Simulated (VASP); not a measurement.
## BeSe (relaxed from the zinc blende structure, space group F-43m): computed properties

The numbers are results of r2SCAN meta-GGA, VASP's PBE PAW potentials (set 64) (plane waves; VASP), not measurements.

```json
{
  "space_group": "F-43m (216)",
  "cell": "a = b = c = 5.166 Å, α = β = γ = 90.00°",
  "volume_per_atom": "17.23 Å³/atom",
  "band gap (over mesh and band path)": "3.13 eV",
  "smallest direct gap (over mesh and band path)": "5.02 eV",
  "band_edge_character": "indirect, Γ to X",
  "density": "4.24 g/cm³"
}
```

```yaml
crystal:
  lattice:
    - [0.00000, 2.58290, 2.58290]
    - [2.58290, 0.00000, 2.58290]
    - [2.58290, 2.58290, 0.00000]
  atoms:
    - { symbol: Be, position: [0.00000, 0.00000, 0.00000] }
    - { symbol: Se, position: [0.25000, 0.25000, 0.25000] }
```

The structure was generated: BeSe was put into the zinc blende type (F-43m), which need not be its known phase. It was relaxed first, which changed the volume by +11 %. Symmetry was kept, so distortions that lower it aren't found.
